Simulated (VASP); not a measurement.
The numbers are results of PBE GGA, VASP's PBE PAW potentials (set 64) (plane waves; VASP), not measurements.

A VASP calculation is set up with these files.

**INCAR**
```
SYSTEM = C62N
PREC = Normal
ENCUT = 400
EDIFF = 1E-6
NELM = 100
ALGO = Fast
LREAL = Auto
LASPH = .TRUE.
ISMEAR = 0
SIGMA = 0.05
GGA = PE
LWAVE = .TRUE.
LCHARG = .FALSE.
NELMIN = 4
ISYM = 0
ISPIN = 2
NUPDOWN = 1
MAGMOM = 63*0.0159
LORBIT = 11
LHYPERFINE = .TRUE.
```

KPOINTS:
```
kpoints
0
gamma
 1 1 1
```

### POSCAR
```
C62N
7.1465550
  1.0000000222   0.0000000000   0.0000000000
  0.0000000000   1.0000000222   0.0000000000
  0.0000000000   0.0000000000   1.0000000222
C N
62 1
direct
  0.5009087416   0.9986717877   0.9977524317
  0.6247206233   0.1257254501   0.1242918687
  0.7502653462   0.2498981177   0.9988388128
  0.8749366252   0.3745832079   0.1248652316
  0.7499421008   0.0006399139   0.2497837735
  0.8755341484   0.1257295950   0.3749058218
  0.0005116427   0.9998919621   0.9992430097
  0.1254353478   0.1249599770   0.1241529530
  0.2494700190   0.2501722876   0.9977448476
  0.3762918967   0.3740463140   0.1249531802
  0.5004523142   0.4993953234   0.9997914923
  0.6247916034   0.6204878506   0.1279078196
  0.7509661702   0.7501762113   0.9989141874
  0.8750007051   0.8749275737   0.1247078800
  0.2504029126   0.9996130685   0.2486772892
  0.3784926817   0.1285728686   0.3740221710
  0.4913037755   0.2402020882   0.2353815772
  0.7608891636   0.5049995054   0.2390110892
  0.8719182800   0.6205641609   0.3749445537
  0.5015010411   0.0018891316   0.4982564983
  0.6258107738   0.1287168619   0.6210448491
  0.7644576086   0.2403282597   0.5081501764
  0.8748250759   0.3740576982   0.6233743937
  0.7511229417   0.9997277503   0.7492994976
  0.8755905214   0.1250085842   0.8743604315
  0.0016756660   0.4999943231   0.9980149418
  0.1259651890   0.6248215286   0.1253209353
  0.2506616135   0.7501038117   0.0000854615
  0.3758427441   0.8740303915   0.1252980640
  0.0009325392   0.2498931627   0.2494616639
  0.1255033377   0.3750930771   0.3744150703
  0.2520496598   0.4990009599   0.2516621736
  0.3749955230   0.6249728140   0.3803617085
  0.5014143061   0.7477819659   0.2522805945
  0.6253251145   0.8751612086   0.3743713862
  0.0020027948   0.9986686599   0.4989120104
  0.1265616707   0.1259357348   0.6242141348
  0.2523378604   0.2529491706   0.4982967852
  0.3746910607   0.3812412934   0.6249407405
  0.6191946539   0.6249046559   0.6245616230
  0.7474510296   0.7478656731   0.4982928644
  0.8744144161   0.8740358854   0.6238679982
  0.2509395711   0.0010629625   0.7488378866
  0.3756521564   0.1259759395   0.8731235005
  0.5015061699   0.2529992857   0.7472817990
  0.6252926400   0.3750940275   0.8742364773
  0.7479732046   0.4989272827   0.7474861488
  0.8743812446   0.6248164807   0.8736364641
  0.0008155856   0.7502033870   0.2487864160
  0.1250776285   0.8749523010   0.3747527066
  0.0000367413   0.4994282130   0.4993431269
  0.1240508021   0.6256489145   0.6247406109
  0.2490454299   0.7519245854   0.4999423342
  0.3753967032   0.8768702110   0.6243549372
  0.0019873619   0.2500952581   0.7503908507
  0.1249955484   0.3752204437   0.8747108221
  0.2487006175   0.5012871923   0.7510793463
  0.3750562836   0.6255968481   0.8757388361
  0.4998241705   0.7518261351   0.7506921314
  0.6250192695   0.8749328850   0.8746356697
  0.9996490159   0.7501257222   0.7490562890
  0.1252672080   0.8752965778   0.8744423387
  0.4882804082   0.5115054811   0.5112533147
```

POTCAR, in this order: C N (PBE.64 set). Program: vasp_gam. Read from the step before: WAVECAR.

The resulting files:

OSZICAR:
```
       N       E                     dE             d eps       ncg     rms          rms(c)
DAV:   1    -0.561602096283E+03   -0.56160E+03   -0.13576E-05   832   0.916E-03    0.284E-03
RMM:   2    -0.561602096076E+03    0.20681E-06   -0.16272E-06   417   0.317E-03    0.133E-03
RMM:   3    -0.561602096092E+03   -0.16085E-07   -0.47233E-07   442   0.163E-03    0.564E-04
RMM:   4    -0.561602096104E+03   -0.11816E-07   -0.11707E-07   392   0.823E-04
   1 F= -.56160210E+03 E0= -.56160210E+03  d E =-.311386E-11  mag=     1.0000
```

OUTCAR:
```
------------------------ aborting loop because EDIFF is reached ----------------------------------------
  FORCE on cell =-STRESS in cart. coord.  units (eV):
  Direction    XX          YY          ZZ          XY          YZ          ZX
  --------------------------------------------------------------------------------------
  Total       -2.5067438     -9.0861662     -2.6974859     -5.4970539      5.5623273     -2.1987425
  in kB      -11.0034859    -39.8842115    -11.8407584    -24.1296113     24.4161324     -9.6514974
  external PRESSURE =     -20.9094853 kB  Pullay stress =       0.0000000 kB
  volume of cell :      365.00
      direct lattice vectors                 reciprocal lattice vectors
     7.146555159  0.000000000  0.000000000     0.139927556  0.000000000  0.000000000
     0.000000000  7.146555159  0.000000000     0.000000000  0.139927556  0.000000000
     0.000000000  0.000000000  7.146555159     0.000000000  0.000000000  0.139927556
 POSITION                                       TOTAL-FORCE (eV/Angst)
 -----------------------------------------------------------------------------------
      3.57977      7.13706      7.13049        -0.001157     -0.002570     -0.001750
      4.46460      0.89850      0.88826         0.011335      0.005888     -0.003791
      5.36181      1.78591      7.13826        -0.008542     -0.002404      0.005157
      6.25278      2.67698      0.89236        -0.004762     -0.002391     -0.008583
      5.35950      0.00457      1.78509        -0.004349     -0.001632     -0.001717
      6.25705      0.89853      2.67929        -0.005415      0.001547      0.008557
      0.00366      7.14578      7.14115        -0.006353      0.003966      0.002477
      0.89643      0.89303      0.88727         0.001477      0.019971     -0.007899
      1.78285      1.78787      7.13044        -0.008019     -0.009854      0.006699
      2.68919      2.67314      0.89298        -0.006855      0.017550      0.003074
      3.57651      3.56896      7.14507        -0.006610     -0.007360      0.006100
      4.46511      4.43435      0.91410         0.012120     -0.001572      0.008286
      5.36682      5.36118      7.13880        -0.001896      0.003449      0.002878
      6.25324      6.25272      0.89123         0.006055     -0.005181      0.002137
      1.78952      7.14379      1.77719         0.004016      0.012512      0.007646
      2.70492      0.91885      2.67297         0.002136      0.014384     -0.007538
      3.51113      1.71662      1.68217         0.027191     -0.010838      0.001014
      5.43774      3.60901      1.70811        -0.012828      0.004514     -0.000487
      6.23121      4.43490      2.67956        -0.007401     -0.001432      0.000266
      3.58400      0.01350      3.56082        -0.015285     -0.001154      0.007635
      4.47239      0.91988      4.43833        -0.008419      0.004054      0.012440
      5.46324      1.71752      3.63152        -0.006700     -0.008049     -0.008582
      6.25199      2.67322      4.45498        -0.008069      0.005786      0.003836
      5.36794      7.14461      5.35491        -0.013786     -0.004847     -0.004921
      6.25746      0.89338      6.24867         0.004355      0.007970     -0.001237
      0.01198      3.57324      7.13237        -0.003025     -0.010378     -0.000362
      0.90022      4.46532      0.89561         0.010787      0.008526     -0.013432
      1.79137      5.36066      0.00061        -0.001609     -0.007197     -0.005269
      2.68598      6.24631      0.89545         0.006492      0.000898     -0.005760
      0.00666      1.78588      1.78279         0.009221     -0.010649     -0.003419
      0.89692      2.68062      2.67578        -0.005034      0.008152     -0.003605
      1.80129      3.56614      1.79852         0.009856     -0.019835      0.011082
      2.67993      4.46640      2.71828         0.010812     -0.006163      0.012475
      3.58338      5.34407      1.80294        -0.011187      0.009328      0.006293
      4.46892      6.25439      2.67547         0.016993     -0.001714     -0.007332
      0.01431      7.13704      3.56550        -0.006706      0.000866     -0.018423
      0.90448      0.90001      4.46098        -0.000163      0.011353     -0.016593
      1.80335      1.80772      3.56111         0.005880     -0.014425     -0.004898
      2.67775      2.72456      4.46617         0.009809      0.012910      0.006606
      4.42511      4.46592      4.46346         0.017321     -0.000918     -0.000458
      5.34170      5.34466      3.56108        -0.018256     -0.012758      0.009034
      6.24905      6.24635      4.45851         0.008679      0.006733     -0.002481
      1.79335      0.00760      5.35161         0.006889     -0.006855     -0.006414
      2.68462      0.90029      6.23983         0.003628      0.005027      0.006096
      3.58404      1.80807      5.34049        -0.005446     -0.017704     -0.001414
      4.46869      2.68063      6.24778         0.018937      0.007048     -0.005094
      5.34543      3.56561      5.34195        -0.002392     -0.002600      0.016061
      6.24881      4.46529      6.24349         0.003843      0.000367      0.002010
      0.00583      5.36137      1.77797        -0.008540      0.007556      0.002214
      0.89387      6.25289      2.67819         0.000201     -0.002828     -0.000458
      0.00026      3.56919      3.56858        -0.012627     -0.002495     -0.002646
      0.88654      4.47123      4.46474        -0.004624      0.006340     -0.002713
      1.77982      5.37367      3.57287        -0.006293     -0.010926      0.002614
      2.68279      6.26660      4.46199         0.010019     -0.000856     -0.001428
      0.01420      1.78732      5.36271        -0.010009      0.013461     -0.015829
      0.89329      2.68153      6.25117         0.007667      0.001774      0.009237
      1.77735      3.58248      5.36763         0.002550     -0.006754     -0.011678
      2.68036      4.47086      6.25852        -0.005349      0.010379      0.005616
      3.57202      5.37297      5.36486        -0.014548      0.007131      0.001668
      4.46673      6.25276      6.25063         0.000824      0.002968     -0.001645
      7.14405      5.36081      5.35317         0.001313     -0.009886      0.001543
      0.89523      6.25536      6.24925         0.011075     -0.006989      0.001240
      3.48952      3.65550      3.65370         0.000769     -0.011196      0.005863
 -----------------------------------------------------------------------------------
    total drift:                                0.006163     -0.017365     -0.007014
  FREE ENERGIE OF THE ION-ELECTRON SYSTEM (eV)
  ---------------------------------------------------
  free  energy   TOTEN  =      -561.6020961042 eV

  energy  without entropy=     -561.6020961042  energy(sigma->0) =     -561.60209610

 total charge

# of ion       s       p       d       tot
------------------------------------------
    1        0.828   1.749   0.000   2.576
    2        0.828   1.769   0.000   2.596
    3        0.826   1.754   0.000   2.581
    4        0.828   1.770   0.000   2.598
    5        0.825   1.753   0.000   2.577
    6        0.828   1.769   0.000   2.597
    7        0.827   1.756   0.000   2.584
    8        0.825   1.758   0.000   2.584
    9        0.830   1.750   0.000   2.579
   10        0.828   1.766   0.000   2.594
   11        0.827   1.756   0.000   2.584
   12        0.827   1.748   0.000   2.575
   13        0.829   1.735   0.000   2.563
   14        0.825   1.756   0.000   2.581
   15        0.829   1.737   0.000   2.566
   16        0.827   1.749   0.000   2.576
   17        0.845   1.724   0.000   2.569
   18        0.850   1.687   0.000   2.537
   19        0.827   1.749   0.000   2.576
   20        0.826   1.756   0.000   2.582
   21        0.827   1.748   0.000   2.575
...
```
(Selected blocks of OUTCAR.)

At this cut-off the stress carries a Pulay error, which pulls relaxed volumes low.  The supercell is sampled at Γ alone, which is coarse: total energies, pressure and levels can be off, energies of defects by several tenths of an eV.

The cell is a supercell with a defect, built from C (diamond): N_C-vac_C.
